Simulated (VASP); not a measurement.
# Ti2SnTe2 (Immm) in VASP: relaxation of cell and atoms with PBE

Aim: the relaxation of cell and atoms of Ti2SnTe2 with PBE.

Everything below comes from runs of VASP 6.6.1. Logs are shortened: lines on timing, memory, paths and dates and some standing lists are left out, and cuts for length are marked.

**1. Starting point**

It takes space group Immm (No. 71, orthorhombic). The conventional cell has a = 4.790 Å, b = 6.040 Å, c = 9.259 Å, α = 90.00°, β = 90.00°, γ = 90.00°. Around Ti (site symmetry m2m) lie 2 Sn at 2.86 Å and 2 Ti at 2.93 to 3.11 Å and 2 Te at 3.19 Å. Around Sn (site symmetry mmm) lie 4 Ti at 2.86 Å. Around Te (site symmetry mm2) lie 6 Ti at 3.19 to 3.36 Å and 2 Sn at 3.54 Å.

The cell was built by a generator and needn't be a form met in nature.

**2. Relaxation of cell and atoms, PBE**

Input file INCAR:

```
  PREC = Normal
  ENCUT = 520
  EDIFF = 1E-4
  ISMEAR = 0
  SIGMA = 0.15
  LREAL = F
  LASPH = T
  NELM = 60
  ALGO = Fast
  ISIF = 3
  LWAVE = F
  LCHARG = F
  GGA = PE
  IBRION = 2
  NSW = 24
  EDIFFG = -0.08
```

Input file KPOINTS:

```
Automatic mesh
0
Gamma
  4 4 4
```

Input file POSCAR:

```
Ti2SnTe2
1.0
   -2.3951539200      3.0201046400      4.6296298700
    2.3951539200     -3.0201046400      4.6296298700
    2.3951539200      3.0201046400     -4.6296298700
Ti Sn Te
2 1 2
Direct
    0.7422340000      0.5000000000      0.2422340000
    0.2577660000      0.5000000000      0.7577660000
    0.0000000000      0.0000000000      0.0000000000
    0.6991500100      0.1991500100      0.5000000000
    0.3008499900      0.8008499900      0.5000000000
```

Potentials or basis: VASP PAW PBE potentials, release 64 (Ti_sv, Sn_d, Te).

Run with:

```sh
cat potpaw_PBE.64/Ti_sv/POTCAR potpaw_PBE.64/Sn_d/POTCAR potpaw_PBE.64/Te/POTCAR > POTCAR
mpirun -np 1 vasp_std > vasp.out
```

OUTCAR:

```text
PREC = Normal
   ENCUT = 520
   EDIFF = 1E-4
   ISMEAR = 0
   LREAL = F
   LASPH = T
   NELM = 60
   ISIF = 3
   GGA = PE
   IBRION = 2
   NSW = 24
   EDIFFG = -0.08

 ion  position               nearest neighbor table
   1  0.742  0.500  0.242-   3 2.86   3 2.86   4 3.19   5 3.19
   2  0.258  0.500  0.758-   3 2.86   3 2.86   5 3.19   4 3.19
   3  0.000  0.000  0.000-   2 2.86   1 2.86   2 2.86   1 2.86   4 3.54   4 3.54   5 3.54   5 3.54
                             4 3.67   5 3.67   4 3.67   5 3.67
   4  0.699  0.199  0.500-   2 3.19   1 3.19   3 3.54   3 3.54   3 3.67   3 3.67
   5  0.301  0.801  0.500-   2 3.19   1 3.19   3 3.54   3 3.54   3 3.67   3 3.67

  LATTYP: Found a body centered orthorhombic cell.
 ALAT       =     4.7903078400
 B/A-ratio  =     1.2609229890
 C/A-ratio  =     1.9329153886

  Lattice vectors:

 A1 = (  -2.3951539200,   3.0201046400,   4.6296298700)
 A2 = (   2.3951539200,  -3.0201046400,   4.6296298700)
 A3 = (   2.3951539200,   3.0201046400,  -4.6296298700)

Analysis of symmetry for initial positions (statically):
=====================================================================
 Subroutine PRICEL returns:
 Original cell was already a primitive cell.

 Routine SETGRP: Setting up the symmetry group for a
 body centered orthorhombic supercell.

 Subroutine GETGRP returns: Found  8 space group operations
 (whereof  8 operations were pure point group operations)
 out of a pool of  8 trial point group operations.

The static configuration has the point symmetry D_2h.

Analysis of symmetry for dynamics (positions and initial velocities):
=====================================================================
 Subroutine PRICEL returns:
 Original cell was already a primitive cell.

 Routine SETGRP: Setting up the symmetry group for a
 body centered orthorhombic supercell.

 Subroutine GETGRP returns: Found  8 space group operations
 (whereof  8 operations were pure point group operations)
 out of a pool of  8 trial point group operations.

The dynamic configuration has the point symmetry D_2h.

 Subroutine INISYM returns: Found  8 space group operations
 (whereof  8 operations are pure point group operations),
 and found     1 'primitive' translations

----------------------------------------------------------------------------------------

                                     Primitive cell

  volume of cell :     133.9558

  direct lattice vectors                    reciprocal lattice vectors
    -2.395153920  3.020104640  4.629629870     0.000000000  0.165557178  0.107999994
     2.395153920 -3.020104640  4.629629870     0.208754851  0.000000000  0.107999994
     2.395153920  3.020104640 -4.629629870     0.208754851  0.165557178  0.000000000

  length of vectors
     6.024223358  6.024223358  6.024223358     0.197669365  0.235037415  0.266435296

[... 71 lines left out ...]
   ISTART =      0    job   : 0-new  1-cont  2-samecut
   ICHARG =      2    charge: 1-file 2-atom 10-const
   ISPIN  =      1    spin polarized calculation?
   LNONCOLLINEAR =      F non collinear calculations
   LSORBIT =      F    spin-orbit coupling
   LASPH  =      T    aspherical Exc in radial PAW
   ENCUT  =  520.0 eV  38.22 Ry    6.18 a.u.  11.20 11.20 11.20*2*pi/ulx,y,z
   NELM   =     60;   NELMIN=  2; NELMDL= -5     # of ELM steps
   EDIFF  = 0.1E-03   stopping-criterion for ELM
   LREAL  =      F    real-space projection
   EDIFFG = -.8E-01   stopping-criterion for IOM
   NSW    =     24    number of steps for IOM
   IBRION =      2    ionic relax: 0-MD 1-quasi-New 2-CG
   NFREE  =      1    steps in history (QN), initial steepest desc. (CG)
   ISIF   =      3    stress and relaxation
   ISYM   =      2    0-nonsym 1-usesym 2-fastsym
   POTIM  = 0.5000    time-step for ionic-motion
   TEBEG  =    0.0;   TEEND  =   0.0 temperature during run
   PSTRESS=    0.0 pullay stress
   NELECT =      50.0000    total number of electrons
   NUPDOWN=      -1.0000    fix difference up-down
   EMIN   =  10.00;   EMAX   =-10.00  energy-range for DOS
   EFERMI =   0.00;   METHOD = LEGACY
   ISMEAR =     0;   SIGMA  =   0.15  broadening in eV -4-tet -1-fermi 0-gaus
   EFERMI_NEDOS =   21; number of points for ismear=-14 and -15
   IALGO  =     68    algorithm
   IMIX   =      4    mixing-type and parameters
     AMIX     =   0.40;   BMIX     =  1.00
     AMIX_MAG =   1.60;   BMIX_MAG =  1.00
  volume/ion in A,a.u.               =      26.79       180.80
  Fermi-wavevector in a.u.,A,eV,Ry     =   1.178721  2.227459 18.903699  1.389383
  Thomas-Fermi vector in A             =   2.315045
   LORBIT       =      0    0 simple, 1 ext, 2 COOP (PROOUT), +10 PAW based schemes
   GGA     = PE    functional components
   LHFCALC =     F    Hartree Fock is set to
   AEXX    =    0.0000 exact exchange contribution
   IVDW    =     0    specifies the selected vdW correction
   LEPSILON=     F    determine dielectric tensor
   LRPA    =     F    only Hartree local field effects (RPA)
 conjugate gradient relaxation of ions
 non-spin polarized calculation
 RMM-DIIS sequential band-by-band and
 Gauss-broadening in eV      SIGMA  =   0.15
  energy-cutoff  :      520.00
  volume of cell :      133.96
 maximum number of plane-waves:      3622
   NGX = 23   NGY = 23   NGZ = 23

--------------------------------------- Ionic step        1  -------------------------------------------

 number of electron      50.0000016 magnetization

 Free energy of the ion-electron system (eV)
  ---------------------------------------------------
  ext. energy  EPLUGINS =         0.00000000
  ---------------------------------------------------
  free energy    TOTEN  =       -26.28394308 eV

  energy without entropy =      -26.21741204  energy(sigma->0) =      -26.25067756

 E-fermi :   7.0352     XC(G=0):  -9.9505

 val. band max:        6.9555155404   @ k =   0.2500   0.2500   0.2500
 cond. band min:       7.0379034313   @ k =   0.2500   0.0000   0.0000
 fundamental gap:      0.0823878908
 Fermi energy:         7.0352130999

 k-point     1 :       0.0000    0.0000    0.0000
  band No.  band energies     occupation
      1     -50.5386      2.00000
      2     -50.5118      2.00000
      3     -26.9336      2.00000
      4     -26.9078      2.00000
      5     -26.7954      2.00000
      6     -26.7696      2.00000
[... 816 lines left out ...]
--------------------------------------- Ionic step        7  -------------------------------------------

 number of electron      50.0000023 magnetization

 Free energy of the ion-electron system (eV)
  ---------------------------------------------------
  ext. energy  EPLUGINS =         0.00000000
  ---------------------------------------------------
  free energy    TOTEN  =       -26.84123324 eV

  energy without entropy =      -26.78100260  energy(sigma->0) =      -26.81111792

 E-fermi :   8.8999     XC(G=0): -10.6469

 val. band max:        8.8912013414   @ k =   0.5000   0.0000   0.0000
 cond. band min:       8.9078827861   @ k =   0.5000   0.2500   0.0000
 fundamental gap:      0.0166814447
 Fermi energy:         8.8998906809

 k-point     1 :       0.0000    0.0000    0.0000
  band No.  band energies     occupation
      1     -48.4051      2.00000
      2     -48.3617      2.00000
      3     -24.7934      2.00000
      4     -24.7533      2.00000
      5     -24.7489      2.00000
      6     -24.6952      2.00000
[... 615 lines left out ...]
  FREE ENERGIE OF THE ION-ELECTRON SYSTEM (eV)
  ---------------------------------------------------
  free  energy   TOTEN  =       -26.8412332377 eV

  energy  without entropy=      -26.7810025997  energy(sigma->0) =      -26.81111792

 reached required accuracy - stopping structural energy minimisation
```

Run time: 3.1 min. Hardware: 1 thread of Intel Xeon 6975P-C (Granite Rapids), shared host; peak memory 0.27 GiB.

Results:

```
Free energy                            : -26.8412 eV
Relaxed volume                         : 23.01 Å³/atom
Relaxed cell                           : a = 5.697 Å, b = 5.697 Å, c = 5.697 Å, α = 132.71°, β = 118.75°, γ = 80.83°
Space group after relaxing (to 0.05 Å) : Immm (No. 71)
Energy gained by relaxing              : 111.5 meV/atom
Ionic steps                            : 7
Pressure after relaxing                : 0.1 GPa
Largest force after relaxing           : 0.050 eV/Å
Band gap on the k mesh                 : none (metal or under the smearing width)
```

Forces on the atoms (eV/Å):
```
Ti   0.000  0.001  0.000
Ti   0.000 -0.001  0.000
Sn   0.000  0.000  0.000
Te   0.000  0.000 -0.050
Te   0.000  0.000  0.050
```

Step by step:
```
step  energy change (eV)  largest force (eV/Å)  pressure (GPa)  volume (Å³)
   1              0.0000                0.3370           -7.65       133.96
   2             -0.4895                0.3196            3.91       110.66
   3             -0.5367                0.3197           -0.14       115.38
   4             -0.5370                0.3147            0.11       115.03
   5             -0.5546                0.1404            0.21       114.59
   6             -0.5559                0.0894            0.26       114.46
   7             -0.5573                0.0497            0.05       115.06
```

Final structure:
```
Ti Sn Te
1.0
    -2.28498    2.90219    4.33770
     2.28498   -2.90219    4.33770
     2.28498    2.90219   -4.33770
Ti Sn Te
2 1 2
Cartesian
  0.0000 1.4143 4.3377
  2.2850 1.4878 0.0000
  0.0000 0.0000 8.6754
  0.0000 2.9022 1.6927
  2.2850 0.0000 2.6450
```

Caveat: the k mesh is coarse (spacing up to 0.42 Å⁻¹), so the values aren't converged; the relaxation stopped at a loose force limit of 0.08 eV/Å, so its end isn't a converged minimum. The run has no spin-orbit coupling, so splittings on Te are missing.
